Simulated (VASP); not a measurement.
N on the Si site in a 216-atom supercell of Si (diamond). All values below come from PBE GGA, VASP's PBE PAW potentials (set 64) (plane waves; VASP). Settings: PREC = Normal, LREAL = Auto, EDIFF = 1E-5, 400 eV cut-off, 1×1×1 Γ-centred mesh, Gaussian smearing of 0.050 eV, potentials Si N.

The supercell is sampled at Γ alone, which is coarse: total energies, pressure and levels can be off, energies of defects by several tenths of an eV.

The cell is small, and no image-charge or alignment corrections are applied, so charged states are rough. Cells without a magnetic element ran without spin where the electron count is even or the host is a metal, so triplet states are missed.

```
charge q  E(defect, q) − E(host) (eV)
--------  ---------------------------
+1                             -7.305
0                              -1.490
-1                              4.457
```

In the host supercell the valence-band maximum lies at 5.628 eV and the gap is 0.75 eV.

Question: With the elements' solids or diatomic molecules as reservoirs, the host's own from the same supercell (μ(Si) = -5.411 eV, μ(N) = -8.312 eV), what is the formation energy of the neutral defect?

Answer: E_f = -1.490 − (-8.312) + (-5.411) = 1.41 eV.

Question: Where do the levels between neighbouring charge states lie, counted from the valence-band maximum?

Answer: With ε(q/q−1) = E(q−1) − E(q) − E_VBM: ε(+1/0) = 0.19 eV, inside the gap; ε(0/-1) = 0.32 eV, inside the gap. Further states are not part of this set, so this doesn't settle which are stable.

Runs of the series that failed, ran out of time, didn't relax or are held back are left out.

The total moment is imposed (NUPDOWN), so this need not be the lowest spin state.
